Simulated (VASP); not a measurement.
A cell of InP (zinc blende) near equilibrium:

```
InP
1.0
    0.00000     2.93877     2.93877
    2.93877     0.00000     2.93877
    2.93877     2.93877     0.00000
In P
1 1
Direct
  0.00000   0.00000   0.00000
  0.25000   0.25000   0.25000
```

The numbers are results of PBEsol GGA, VASP's PBE PAW potentials (set 64) (plane waves; VASP), not measurements.

Unless said otherwise, spin-orbit coupling is left out, though it shifts the bands of the heavy elements here.

| run | ΔE (meV/atom) | σxx | σyy | σzz | largest shear component, with its sign (GPa) | gap (eV) |
|---|---|---|---|---|---|---|
| as it is | 0.0 | 0.01 | 0.01 | 0.01 | 0.00 | 0.57 |
| after one change | 19.0 | -3.85 | -2.64 | -3.85 | 0.00 | 0.16 |
Stress is in GPa, positive when the cell is compressed; gaps are those on the k-mesh, and 0.00 means metallic.

Task: What was changed between the two runs?
(A) shear strain γ_xz = -3.0 % with the ions relaxed
(B) biaxial strain of +3.0 % in the xz plane
(C) biaxial strain of +1.5 % in the xy plane
(D) isotropic strain of +2.0 %

Result: B, biaxial strain of +3.0 % in the xz plane

The compound is InP in the zinc blende structure.
